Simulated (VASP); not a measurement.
Calculation: PBE GGA with D3 dispersion (Becke-Johnson damping), VASP's PBE PAW potentials (set 64) (plane waves; VASP 6.6.1).

A VASP calculation is set up with these files.

**POSCAR**
```
TiS2
1
    1.6726971979    -2.8971968842    -0.0000000000
    1.6726971979     2.8971968842    -0.0000000000
   -0.0000000000    -0.0000000000     5.5606981613
Ti S
1 2
Direct
  0.0000000000   0.0000000000   0.0000000000
  0.3333330000   0.6666670000   0.2581957317
  0.6666670000   0.3333330000   0.7418042683
```

**KPOINTS**
```
Automatic mesh
0
Gamma
10 10 5
0 0 0
```

INCAR:
```
SYSTEM=TiS2
PREC=Accurate; ENCUT=520; LREAL=.False.
LASPH=.True.
EDIFF=1E-6; NELM=100; ALGO=Normal
LMAXMIX=4
ISMEAR=1; SIGMA=0.1
GGA=PE; IVDW=12
IBRION=2; NSW=60; ISIF=3
EDIFFG=-0.02
LWAVE=.False.; LCHARG=.False.
```

POTCAR, in this order: Ti_sv S (PBE.64 set). Program: vasp_std.

Task: What will the output report for the number of irreducible k-points (NKPTS), largest plane-wave count, number of space-group operations, FFT grid (NGX, NGY, NGZ)?

Result: 
```yaml
number of irreducible k-points (NKPTS): 58
largest_plane_wave_count: 1478
number_of_space_group_operations: 12
FFT grid (NGX, NGY, NGZ): 28 × 28 × 42
```

The compound is TiS2 in the 1T layered structure. This run relaxes it. Symmetry was kept, so distortions that lower it aren't found. The start is the result of an earlier pass.
